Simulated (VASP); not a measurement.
Input:

```xyz
2
Lattice="0.0000 2.1012 2.1012 2.1012 0.0000 2.1012 2.1012 2.1012 0.0000" Properties=species:S:1:pos:R:3 pbc="T T T"
V      0.0000     0.0000     0.0000
N      2.1012     2.1012     2.1012
```

Computed with PW91 GGA, VASP's PBE PAW potentials (set 64) (plane waves; VASP). Numerical set-up: 520 eV cut-off, 15×15×15 Γ-centred mesh, first-order Methfessel-Paxton smearing of 0.10 eV, potentials V_sv N.

### Question
Give the stress tensor in GPa (positive for a compressed cell).

### Answer

```
-16.26    0.00    0.00
  0.00  -16.26    0.00
  0.00    0.00  -16.26
```
The pressure is its mean diagonal, -16.26 GPa.

The compound is VN in the rock salt structure, which distorts at low temperature. This cell is one point of a volume scan, at 1.06 of the reference volume. The run is not spin-polarised, so no magnetic state was tried. VASP warned that the highest band is occupied, so more bands are needed.
